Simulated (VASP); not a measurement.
# ScBi2Rh (alpha-NaFeO2 type (invented)) (R-3m) in VASP: single point with PBEsol

Aim: the single point of ScBi2Rh (alpha-NaFeO2 type (invented)) with PBEsol.

Everything below comes from runs of VASP 6.6.1. Logs are shortened: lines on timing, memory, paths and dates and some standing lists are left out, and cuts for length are marked.

## (1) The cell of the first run

Symmetry: R-3m, No. 166, trigonal system. Conventional cell: a = 4.253 Å, b = 4.253 Å, c = 20.837 Å, α = 90.00°, β = 90.00°, γ = 120.00°. Within 4.0 Å of Sc (site symmetry -3m) lie 6 Bi at 3.01 Å. Rh (site symmetry -3m) has 6 Bi at 3.01 Å within 4.0 Å. Within 4.0 Å of Bi (site symmetry 3m) lie 3 Sc at 3.01 Å and 3 Rh at 3.01 Å.

## (2) Single point, PBEsol

INCAR reads:

```
ALGO = Fast
EDIFF = 1E-7
ENCUT = 520
GGA = PS
ISIF = 2
ISMEAR = 0
LASPH = T
LCHARG = F
LREAL = F
LWAVE = F
NBANDS = 36
NELM = 80
PREC = Accurate
SIGMA = 0.1
```

KPOINTS reads:

```
k-points
0
Gamma
  6 6 6
```

POSCAR reads:

```
ScBi2Rh
1.0
    2.1266240000      1.2278070000      6.9455240000
   -2.1266240000      1.2278070000      6.9455240000
    0.0000000000     -2.4556130000      6.9455240000
Sc Rh Bi
1 1 2
Direct
    1.0000000000      0.0000000000      0.0000000000
    0.5000000000      0.5000000000      0.5000000000
    0.2500000000      0.2500000000      0.2500000000
    0.7500000000      0.7500000000      0.7500000000
```

Potentials or basis: VASP PAW PBE potentials, release 64 (Sc_sv, Rh_pv, Bi_d).

Command:

```bash
$ cat potpaw_PBE.64/Sc_sv/POTCAR potpaw_PBE.64/Rh_pv/POTCAR potpaw_PBE.64/Bi_d/POTCAR > POTCAR
$ mpirun -np 1 vasp_std > vasp.out
```

OUTCAR:

```text
EDIFF = 1E-7
   ENCUT = 520
   GGA = PS
   ISIF = 2
   ISMEAR = 0
   LASPH = T
   LREAL = F
   NELM = 80
   PREC = Accurate

 ion  position               nearest neighbor table
   1  0.000  0.000  0.000-   4 3.01   3 3.01   4 3.01   4 3.01   3 3.01   3 3.01
   2  0.500  0.500  0.500-   3 3.01   4 3.01   3 3.01   3 3.01   4 3.01   4 3.01
   3  0.250  0.250  0.250-   1 3.01   2 3.01   1 3.01   1 3.01   2 3.01   2 3.01
   4  0.750  0.750  0.750-   2 3.01   1 3.01   2 3.01   2 3.01   1 3.01   1 3.01

  LATTYP: Found a trigonal (rhomboedric) cell.
 ALAT       =     7.3668407952
 COS(alpha) =     0.8333332954

  Lattice vectors:

 A1 = (   2.1266240000,   1.2278070000,   6.9455240000)
 A2 = (  -2.1266240000,   1.2278070000,   6.9455240000)
 A3 = (   0.0000000000,  -2.4556130000,   6.9455240000)

Analysis of symmetry for initial positions (statically):
=====================================================================
 Subroutine PRICEL returns:
 Original cell was already a primitive cell.

 Routine SETGRP: Setting up the symmetry group for a
 trigonal (rhombohedral) supercell.

 Subroutine GETGRP returns: Found 12 space group operations
 (whereof 12 operations were pure point group operations)
 out of a pool of 12 trial point group operations.

The static configuration has the point symmetry D_3d.

Analysis of symmetry for dynamics (positions and initial velocities):
=====================================================================
 Subroutine PRICEL returns:
 Original cell was already a primitive cell.

 Routine SETGRP: Setting up the symmetry group for a
 trigonal (rhombohedral) supercell.

 Subroutine GETGRP returns: Found 12 space group operations
 (whereof 12 operations were pure point group operations)
 out of a pool of 12 trial point group operations.

The dynamic configuration has the point symmetry D_3d.

 Subroutine INISYM returns: Found 12 space group operations
 (whereof 12 operations are pure point group operations),
 and found     1 'primitive' translations

----------------------------------------------------------------------------------------

                                     Primitive cell

[... 89 lines left out ...]
   LNONCOLLINEAR =      F non collinear calculations
   LSORBIT =      F    spin-orbit coupling
   LASPH  =      T    aspherical Exc in radial PAW
   ENCUT  =  520.0 eV  38.22 Ry    6.18 a.u.  13.70 13.70 13.70*2*pi/ulx,y,z
   NELM   =     80;   NELMIN=  2; NELMDL= -5     # of ELM steps
   EDIFF  = 0.1E-06   stopping-criterion for ELM
   LREAL  =      F    real-space projection
   EDIFFG = 0.1E-05   stopping-criterion for IOM
   NSW    =      0    number of steps for IOM
   IBRION =     -1    ionic relax: 0-MD 1-quasi-New 2-CG
   NFREE  =      0    steps in history (QN), initial steepest desc. (CG)
   ISIF   =      2    stress and relaxation
   ISYM   =      2    0-nonsym 1-usesym 2-fastsym
   POTIM  = 0.5000    time-step for ionic-motion
   TEBEG  =    0.0;   TEEND  =   0.0 temperature during run
   PSTRESS=    0.0 pullay stress
   NELECT =      56.0000    total number of electrons
   NUPDOWN=      -1.0000    fix difference up-down
   EMIN   =  10.00;   EMAX   =-10.00  energy-range for DOS
   EFERMI =   0.00;   METHOD = LEGACY
   ISMEAR =     0;   SIGMA  =   0.10  broadening in eV -4-tet -1-fermi 0-gaus
   EFERMI_NEDOS =   21; number of points for ismear=-14 and -15
   IALGO  =     68    algorithm
   IMIX   =      4    mixing-type and parameters
     AMIX     =   0.40;   BMIX     =  1.00
     AMIX_MAG =   1.60;   BMIX_MAG =  1.00
  volume/ion in A,a.u.               =      27.20       183.57
  Fermi-wavevector in a.u.,A,eV,Ry     =   1.311934  2.479195 23.417936  1.721170
  Thomas-Fermi vector in A             =   2.442361
   LORBIT       =      0    0 simple, 1 ext, 2 COOP (PROOUT), +10 PAW based schemes
   GGA     = PS    functional components
   LHFCALC =     F    Hartree Fock is set to
   AEXX    =    0.0000 exact exchange contribution
   IVDW    =     0    specifies the selected vdW correction
   LEPSILON=     F    determine dielectric tensor
   LRPA    =     F    only Hartree local field effects (RPA)
 non-spin polarized calculation
 RMM-DIIS sequential band-by-band and
 Gauss-broadening in eV      SIGMA  =   0.10
  energy-cutoff  :      520.00
  volume of cell :      108.81
 maximum number of plane-waves:      2962
   NGX = 27   NGY = 27   NGZ = 27

 number of electron      55.9999999 magnetization

 Free energy of the ion-electron system (eV)
  ---------------------------------------------------
  ext. energy  EPLUGINS =         0.00000000
  ---------------------------------------------------
  free energy    TOTEN  =       -23.13849477 eV

  energy without entropy =      -23.12889362  energy(sigma->0) =      -23.13369420

 E-fermi :   6.1333     XC(G=0): -10.4103

 val. band max:        6.0922288863   @ k =  -0.3333   0.5000   0.3333
 cond. band min:       6.1485354301   @ k =  -0.1667   0.1667   0.0000
 fundamental gap:      0.0563065439
 Fermi energy:         6.1332500759

 k-point     1 :       0.0000    0.0000    0.0000
  band No.  band energies     occupation
      1     -43.8968      2.00000
      2     -39.4125      2.00000
      3     -39.2764      2.00000
      4     -39.2764      2.00000
      5     -22.6816      2.00000
      6     -22.5987      2.00000
[... 925 lines left out ...]
     35       9.2935      0.00000
     36       9.5737      0.00000

 [... further k-points ...]

------------------------ aborting loop because EDIFF is reached ----------------------------------------

  FORCE on cell =-STRESS in cart. coord.  units (eV):
  Direction    XX          YY          ZZ          XY          YZ          ZX
  --------------------------------------------------------------------------------------
  -------------------------------------------------------------------------------------
  Total       -5.1815698     -5.1815675     -8.4903389      0.0000000     -0.0000004      0.0000000
  in kB      -76.2948048    -76.2947710   -125.0139983      0.0000000     -0.0000060      0.0000000
  external PRESSURE =     -92.5345247 kB  Pullay stress =       0.0000000 kB

 VOLUME and BASIS-vectors are now :
 -----------------------------------------------------------------------------
  energy-cutoff  :      520.00
  volume of cell :      108.81
      direct lattice vectors                 reciprocal lattice vectors
     2.126624000  1.227807000  6.945524000     0.235114435  0.135743412  0.047992533
    -2.126624000  1.227807000  6.945524000    -0.235114435  0.135743412  0.047992533
     0.000000000 -2.455613000  6.945524000     0.000000000 -0.271486825  0.047992552

 POSITION                                       TOTAL-FORCE (eV/Angst)
 -----------------------------------------------------------------------------------
      0.00000      0.00000      0.00000        -0.000000     -0.000000     -0.000000
      0.00000      0.00000     10.41829         0.000000     -0.000000     -0.000000
      0.00000      0.00000      5.20914        -0.000000     -0.000000     -1.655228
      0.00000      0.00000     15.62743        -0.000000      0.000000      1.655228
 -----------------------------------------------------------------------------------
    total drift:                                0.000000      0.000000      0.000000

  FREE ENERGIE OF THE ION-ELECTRON SYSTEM (eV)
  ---------------------------------------------------
  free  energy   TOTEN  =       -23.1384947690 eV

  energy  without entropy=      -23.1288936244  energy(sigma->0) =      -23.13369420
```

stdout:

```text
POSCAR found type information on POSCAR ScRhBi
 POSCAR found :  3 types and       4 ions
 scaLAPACK will be used
 -----------------------------------------------------------------------------
|                                                                             |
|                                                                             |
|     You enforced a specific xc type in the INCAR file but a different       |
|     I HOPE YOU KNOW WHAT YOU ARE DOING!                                     |
|                                                                             |
 -----------------------------------------------------------------------------

 LDA part: xc-table for (Slater+PW92), standard interpolation
 POSCAR, INCAR and KPOINTS ok, starting setup
 FFT: planning ... GRIDC
 FFT: planning ... GRID_SOFT
 FFT: planning ... GRID
 WAVECAR not read
 entering main loop
```

It took 11 min on 1 thread of Intel Xeon Platinum 8375C at 2.90GHz (Ice Lake), shared host; peak memory 0.5 GiB.

What came out:

```
Free energy            : -23.1385 eV
Pressure               : -9.3 GPa
Largest force          : 1.655 eV/Å
Band gap on the k mesh : zero (band 28 reaches 7.23 eV, above the bottom of band 29 at 6.03 eV)
```

Forces in eV/Å, atoms in the order of the input:
```
Sc   0.000  0.000  0.000
Rh   0.000  0.000  0.000
Bi   0.000  0.000 -1.655
Bi   0.000  0.000  1.655
```

Caveat: the PAW data sets were made with another functional, which shifts forces and pressure a little; spin-orbit coupling is left out, which moves the levels of the heavy elements.
